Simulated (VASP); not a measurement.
Write the native input for VASP 6.6.1 that does the following.

| Item | Value |
| --- | --- |
| Task | single point |
| Functional | LDA |
| Potentials or basis | VASP PAW LDA potentials, release 64 (Pd, Te) |
| Cutoff | 520 eV |
| k mesh | 5 × 5 × 5 |
| Occupations | gaussian, width 0.05 eV |
| Spin | collinear spin, ferromagnetic start |
| Starting moments | [0.5, 0.0] μB |
| Hubbard terms | Pd d U = 6 eV |
| Further INCAR settings | ALGO = Normal; EDIFF = 1e-06; NBANDS = 19 |

The structure of TePd lies in POSCAR:

```
TePd
1.0
    4.0347723400      0.0000000000      0.0000000000
   -2.0173861700      3.4942153400      0.0000000000
    0.0000000000      0.0000000000      3.9377379000
Pd Te
1 1
Direct
    0.0000000000      0.0000000000      0.0000000000
    0.6666666667      0.3333333333      0.5000000000
```

Measurements of this composition are mostly on another form, of space group No. 194.

The input as run:

INCAR

```
SYSTEM = TePd
PREC = Accurate
ENCUT = 520
EDIFF = 1E-6
ISMEAR = 0
SIGMA = 0.05
LREAL = .FALSE.
LASPH = .TRUE.
NELM = 80
ALGO = Normal
ISIF = 2
LWAVE = .FALSE.
LCHARG = .FALSE.
ISPIN = 2
MAGMOM = 0.5 0
LORBIT = 11
LMAXMIX = 4
LDAU = .TRUE.
LDAUTYPE = 2
LDAUL = 2 -1
LDAUU = 6 0
LDAUJ = 0 0
LDAUPRINT = 1
NBANDS = 19
```

KPOINTS

```
regular mesh
0
G
  5 5 5
  0 0 0
```

Potentials or basis: VASP PAW LDA potentials, release 64 (Pd, Te).

Run with:

```console
$ cat potpaw_LDA.64/Pd/POTCAR potpaw_LDA.64/Te/POTCAR > POTCAR
$ mpirun -np 1 vasp_std > vasp.out
```

It gave:

```json
{"Pressure": "-17.2 GPa", "Band gap on the k mesh": "none (metal or under the smearing width)", "Net moment": "0.00 μB per cell", "Valence electrons inside the program's atomic spheres": "Pd 9.67; Te 3.16"}
```

Caveat: the U is typed as a test and isn't derived for this compound.

It took 28 s on 1 thread of Intel(R) Xeon(R) Platinum 8375C CPU @ 2.90GHz (Ice Lake), with other jobs on the host, peak memory 0.17 GiB.
